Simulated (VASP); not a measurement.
# From one sheet to two: SnSe monolayer, part 6 of 7

Aim: relax SnSe monolayer, place its levels against the vacuum, then find how two sheets stack and bind.

VASP 6.6.1, plane waves and PAW; the level of theory is named at each step.

So far. Step 15 (A rigid stacking): Energy at zero smearing: -15.92840 eV.

### 16. Relaxing the bilayer

Level of this step: optB86b-vdW; plane waves and PAW (Sn, Se) (VASP).

The lowest stacking relaxes at the monolayer's lattice.

File INCAR:

```
SYSTEM = SnSe
PREC = Normal
ENCUT = 350
EDIFF = 1E-07
NELM = 120
ISMEAR = 0
SIGMA = 0.03
LREAL = .FALSE.
ALGO = Fast
GGA = MK
AGGAC = 0
LUSE_VDW = .TRUE.
PARAM1 = 0.1234
PARAM2 = 1
LASPH = .TRUE.
NBANDS = 28
LORBIT = 11
LWAVE = .FALSE.
LCHARG = .FALSE.
KPAR = 4
IBRION = 2
NSW = 70
ISIF = 2
EDIFFG = -0.004
POTIM = 0.8
MAXMIX = 40
IDIPOL = 3
LDIPOL = .TRUE.
DIPOL = 0.5 0.5 0.5
```

File POSCAR:

```
SnSe
1.0
    4.2966651116      0.0000000000      0.0000000000
    0.0000000000      4.2692738938      0.0000000000
    0.0000000000      0.0000000000     25.7242363672
Sn Se
4 4
Direct
    0.0751258500      0.0000000000      0.4397455400
    0.5751258500      0.5000000000      0.3304276900
    0.0751258500      0.5000000000      0.6695723100
    0.5751258500      0.0000000000      0.5602544600
    0.5448741500      0.5000000000      0.4359319400
    0.0448741500      0.0000000000      0.3342412900
    0.5448741500      0.0000000000      0.6657587100
    0.0448741500      0.5000000000      0.5640680600
```

File KPOINTS:

```
Automatic mesh
0
Gamma
7 7 1
0 0 0
```

The projector-augmented-wave data sets are Sn and Se (PBE family, release 64).

Started as:

```
mpirun -np 4 vasp_std
```

The log of the run:

```text
[... set-up lines as in an earlier step ...]
 entering main loop
       N       E                     dE             d eps       ncg     rms          rms(c)
[... 5 cycles as in an earlier step ...]
RMM:   6    -0.162534684933E+02    0.91293E+00   -0.16817E+00   896   0.386E+00    0.374E+00
RMM:   7    -0.162629315214E+02   -0.94630E-02   -0.13492E+00   898   0.321E+00    0.148E+00
RMM:   8    -0.162363264481E+02    0.26605E-01   -0.25504E-01   896   0.181E+00    0.345E-01
RMM:   9    -0.162266157402E+02    0.97107E-02   -0.36748E-02   927   0.705E-01    0.112E-01
RMM:  10    -0.162258796862E+02    0.73605E-03   -0.12297E-02  1049   0.299E-01    0.920E-02
RMM:  11    -0.162237271214E+02    0.21526E-02   -0.30284E-03   910   0.183E-01    0.394E-02
RMM:  12    -0.162232397845E+02    0.48734E-03   -0.61299E-04   951   0.794E-02    0.216E-02
RMM:  13    -0.162225763743E+02    0.66341E-03   -0.39294E-04   919   0.649E-02    0.155E-02
RMM:  14    -0.162225378054E+02    0.38569E-04   -0.94797E-05   959   0.389E-02    0.870E-03
RMM:  15    -0.162226024669E+02   -0.64661E-04   -0.10925E-04   903   0.394E-02    0.280E-03
RMM:  16    -0.162226296340E+02   -0.27167E-04   -0.35819E-05   925   0.163E-02    0.186E-03
RMM:  17    -0.162226205977E+02    0.90363E-05   -0.51054E-05   885   0.146E-02    0.169E-03
RMM:  18    -0.162226726598E+02   -0.52062E-04   -0.91762E-06   821   0.916E-03    0.165E-03
RMM:  19    -0.162227226752E+02   -0.50015E-04   -0.13237E-05   913   0.886E-03    0.997E-04
RMM:  20    -0.162227447112E+02   -0.22036E-04   -0.84596E-06   813   0.607E-03    0.776E-04
RMM:  21    -0.162227503698E+02   -0.56586E-05   -0.17667E-06   747   0.347E-03    0.158E-04
RMM:  22    -0.162227532885E+02   -0.29187E-05   -0.66229E-07   717   0.212E-03    0.171E-04
RMM:  23    -0.162227545385E+02   -0.12500E-05   -0.36191E-07   611   0.131E-03    0.105E-04
RMM:  24    -0.162227551077E+02   -0.56920E-06   -0.15938E-07   572   0.106E-03    0.185E-05
RMM:  25    -0.162227551268E+02   -0.19147E-07   -0.26749E-08   383   0.479E-04
   1 F= -.16222755E+02 E0= -.16222755E+02  d E =-.162228E+02
 curvature:   0.00 expect dE= 0.000E+00 dE for cont linesearch  0.000E+00
 trial: gam= 0.00000 g(F)=  0.583E-02 g(S)=  0.000E+00 ort = 0.000E+00 (trialstep = 0.100E+01)
 search vector abs. value=  0.583E-02
 bond charge predicted
       N       E                     dE             d eps       ncg     rms          rms(c)
DAV:   1    -0.162263645859E+02   -0.36095E-02   -0.99180E-02  1032   0.123E+00    0.136E-01
RMM:   2    -0.162271803956E+02   -0.81581E-03   -0.81506E-03   899   0.357E-01    0.968E-02
RMM:   3    -0.162263821813E+02    0.79821E-03   -0.23372E-03   899   0.203E-01    0.194E-02
RMM:   4    -0.162266923961E+02   -0.31021E-03   -0.63836E-04   900   0.986E-02    0.311E-02
RMM:   5    -0.162267591151E+02   -0.66719E-04   -0.21185E-04   961   0.449E-02    0.194E-02
RMM:   6    -0.162268214930E+02   -0.62378E-04   -0.81908E-05   899   0.359E-02    0.484E-03
RMM:   7    -0.162268243960E+02   -0.29030E-05   -0.24064E-05  1007   0.149E-02    0.344E-03
RMM:   8    -0.162268270693E+02   -0.26733E-05   -0.40860E-06   945   0.687E-03    0.147E-03
RMM:   9    -0.162268280299E+02   -0.96062E-06   -0.10423E-06   842   0.354E-03    0.601E-04
RMM:  10    -0.162268279760E+02    0.53907E-07   -0.26821E-07   645   0.173E-03
   2 F= -.16226828E+02 E0= -.16226828E+02  d E =-.407285E-02
[... from here on, the cycles between the ionic steps are left out ...]
   3 F= -.16227673E+02 E0= -.16227673E+02  d E =-.491742E-02
   4 F= -.16229418E+02 E0= -.16229418E+02  d E =-.174507E-02
   5 F= -.16232876E+02 E0= -.16232876E+02  d E =-.520329E-02
   6 F= -.16231759E+02 E0= -.16231759E+02  d E =-.408606E-02
   7 F= -.16233726E+02 E0= -.16233726E+02  d E =-.605389E-02
   8 F= -.16234979E+02 E0= -.16234979E+02  d E =-.125270E-02
   9 F= -.16237357E+02 E0= -.16237357E+02  d E =-.363016E-02
  10 F= -.16235647E+02 E0= -.16235647E+02  d E =-.192035E-02
  11 F= -.16237766E+02 E0= -.16237766E+02  d E =-.403993E-02
  12 F= -.16237766E+02 E0= -.16237766E+02  d E =-.403976E-02
  13 F= -.16237943E+02 E0= -.16237943E+02  d E =-.176674E-03
  14 F= -.16238399E+02 E0= -.16238399E+02  d E =-.632671E-03
  15 F= -.16238965E+02 E0= -.16238965E+02  d E =-.119864E-02
  16 F= -.16238548E+02 E0= -.16238548E+02  d E =-.781933E-03
  17 F= -.16239067E+02 E0= -.16239067E+02  d E =-.130091E-02
  18 F= -.16239152E+02 E0= -.16239152E+02  d E =-.850937E-04
  19 F= -.16239198E+02 E0= -.16239198E+02  d E =-.131098E-03
  20 F= -.16239232E+02 E0= -.16239232E+02  d E =-.336649E-04
  21 F= -.16239237E+02 E0= -.16239237E+02  d E =-.386476E-04
 curvature:  -2.07 expect dE=-0.377E-04 dE for cont linesearch -0.146E-06
 trial: gam= 0.76281 g(F)=  0.182E-04 g(S)=  0.000E+00 ort = 0.139E-05 (trialstep = 0.182E+01)
 search vector abs. value=  0.363E-04
 bond charge predicted
       N       E                     dE             d eps       ncg     rms          rms(c)
DAV:   1    -0.162392501637E+02   -0.13319E-04   -0.25138E-03   964   0.210E-01    0.159E-02
RMM:   2    -0.162392602576E+02   -0.10094E-04   -0.20668E-04   911   0.564E-02    0.168E-02
RMM:   3    -0.162392635597E+02   -0.33021E-05   -0.29630E-05   941   0.232E-02    0.162E-02
RMM:   4    -0.162392619235E+02    0.16361E-05   -0.16255E-05   896   0.140E-02    0.704E-03
RMM:   5    -0.162392623007E+02   -0.37715E-06   -0.82098E-06   955   0.844E-03    0.543E-03
RMM:   6    -0.162392607897E+02    0.15110E-05   -0.83381E-07   768   0.370E-03    0.583E-03
RMM:   7    -0.162392614913E+02   -0.70162E-06   -0.38941E-07   720   0.214E-03    0.575E-03
RMM:   8    -0.162392628336E+02   -0.13423E-05   -0.43264E-07   735   0.218E-03    0.362E-03
RMM:   9    -0.162392637990E+02   -0.96549E-06   -0.76612E-07   806   0.256E-03    0.151E-03
RMM:  10    -0.162392639711E+02   -0.17201E-06   -0.10775E-07   584   0.126E-03    0.986E-04
RMM:  11    -0.162392639303E+02    0.40755E-07   -0.11823E-07   583   0.107E-03
  22 F= -.16239264E+02 E0= -.16239264E+02  d E =-.270752E-04
 trial-energy change:   -0.000027  1 .order   -0.000025   -0.000035   -0.000016
 step:   2.6719(harm=  3.2992)  dis= 0.00249  next Energy=   -16.239268 (dE=-0.309E-04)
 reached required accuracy - stopping structural energy minimisation
```

It took 16 min on 4 MPI ranks of AMD EPYC 9R45, shared host; peak memory 2.2 GiB; 62 min of CPU time.

Parts of OUTCAR (step 16):

```text
   NELECT =      40.0000    total number of electrons

 E-fermi :  -0.5859

 k-point     1 :       0.0000    0.0000    0.0000
  band No.  band energies     occupation
    ...
     16      -2.6308      2.00000
     17      -2.4360      2.00000
     18      -2.3737      2.00000
     19      -1.1821      2.00000
     20      -1.1676      2.00000
     21       0.2368      0.00000
     22       1.7497      0.00000
     23       2.5549      0.00000
     24       2.6863      0.00000
     25       2.9449      0.00000
    ...

Total vdW correction in eV:     11.9843046

  Total        0.0304110     -0.3266537     -0.0586232      0.0000000      0.0000000      0.0000000
  in kB        0.1032556     -1.1090986     -0.1990455      0.0000000      0.0000000      0.0000000
  external PRESSURE =      -0.4016295 kB  Pullay stress =       0.0000000 kB

 POSITION                                       TOTAL-FORCE (eV/Angst)
 -----------------------------------------------------------------------------------
      0.35628      0.00000     11.41694        -0.002728      0.000000     -0.001111
      2.48501      2.13464      8.51378        -0.001085      0.000000      0.002801
      0.33668      2.13464     17.21045        -0.001085      0.000000     -0.002801
      2.50461      0.00000     14.30729        -0.002728      0.000000      0.001111
      2.31864      2.13464     11.23321         0.003655      0.000000      0.001608
      0.16793      0.00000      8.68550         0.000158      0.000000     -0.000323
      2.31627      0.00000     17.03874         0.000158      0.000000      0.000323
      0.17031      2.13464     14.49103         0.003655      0.000000     -0.001608
 -----------------------------------------------------------------------------------
    total drift:                               -0.001222      0.000000      0.000002

  FREE ENERGIE OF THE ION-ELECTRON SYSTEM (eV)
  ---------------------------------------------------
  free  energy   TOTEN  =       -16.2392639303 eV

  energy  without entropy=      -16.2392639303  energy(sigma->0) =      -16.23926393

Total vdW correction in eV:     11.9843072

 vacuum level on the upper side and lower side of the slab         3.223         3.223

[... 10 parts as in an earlier step ...]

[... 9 further parts left out ...]
```

The steps of the relaxation:

| step | energy less that of the first step (eV) | largest force (eV/Å) |
| --- | --- | --- |
| 1 | 0.0000 | 0.1836 |
| 2 | -0.0041 | 0.0867 |
| 3 | -0.0049 | 0.1016 |
| 4 | -0.0067 | 0.0881 |
| 5 | -0.0101 | 0.0741 |
| 6 | -0.0090 | 0.1914 |
| 7 | -0.0110 | 0.1216 |
| 8 | -0.0122 | 0.1045 |
| 9 | -0.0146 | 0.0516 |
| 10 | -0.0129 | 0.1198 |
| 11 | -0.0150 | 0.0264 |
| 12 | -0.0150 | 0.0288 |
| 13 | -0.0152 | 0.0270 |
| 14 | -0.0156 | 0.0221 |
| 15 | -0.0162 | 0.0176 |
| 16 | -0.0158 | 0.0436 |
| 17 | -0.0163 | 0.0236 |
| 18 | -0.0164 | 0.0190 |
| 19 | -0.0164 | 0.0086 |
| 20 | -0.0165 | 0.0071 |
| 21 | -0.0165 | 0.0092 |
| 22 | -0.0165 | 0.0040 |

The atoms that moved most (Å):

| atom | dx | dy | dz | length |
| --- | --- | --- | --- | --- |
| Sn4 | 0.033 | 0.000 | -0.105 | 0.110 |
| Sn1 | 0.033 | 0.000 | 0.105 | 0.110 |
| Se7 | -0.025 | 0.000 | -0.087 | 0.091 |
| Se6 | -0.025 | 0.000 | 0.087 | 0.091 |
| Se5 | -0.022 | 0.000 | 0.019 | 0.030 |
| Se8 | -0.022 | 0.000 | -0.019 | 0.030 |
| Sn2 | 0.014 | 0.000 | 0.014 | 0.020 |
| Sn3 | 0.014 | 0.000 | -0.014 | 0.020 |

Final coordinates:

```cif
data_structure
_symmetry_space_group_name_H-M 'P 1'
_symmetry_Int_Tables_number 1
_cell_length_a 4.2967
_cell_length_b 4.2693
_cell_length_c 25.7242
_cell_angle_alpha 90.000
_cell_angle_beta 90.000
_cell_angle_gamma 90.000
_cell_volume 471.88
loop_
_atom_site_label
_atom_site_type_symbol
_atom_site_fract_x
_atom_site_fract_y
_atom_site_fract_z
_atom_site_occupancy
Sn1 Sn 0.08292 0.00000 0.44382 1
Sn2 Sn 0.57836 0.50000 0.33096 1
Sn3 Sn 0.07836 0.50000 0.66904 1
Sn4 Sn 0.58292 0.00000 0.55618 1
Se5 Se 0.53964 0.50000 0.43668 1
Se6 Se 0.03908 0.00000 0.33764 1
Se7 Se 0.53908 0.00000 0.66236 1
Se8 Se 0.03964 0.50000 0.56332 1
```

Numbers from this step:

- electronic cycles: 277
- free energy (TOTEN): -16.24 eV
- Fermi energy: -0.5859 eV
- gap on the k-mesh: 0.9756 eV
- least direct gap on the k-mesh: 1.076 eV

The run ended after 22 ionic steps, 0.017 eV below its first step, once the forces on the free atoms met EDIFFG = -0.004.

(Part 6 of 7 ends here.)

[Lines on the potential files, build, host, timing and source positions are cut from VASP's logs without a mark.]

[Logs are printed without paths, hosts, clocks, repeated set-up lines and the standing remarks that a program may print on its own settings, such as how far it seeks lower states.]

[Hosts, paths, dates, database ids (printed as entryN), source tags and the programs' standing remarks are cut or masked in the printed files.]

[Runs that stopped without an error message from VASP are left out.]

[In band tables of VASP the shares of atoms and orbitals are scaled to a sum of 1 inside the atoms' spheres.]
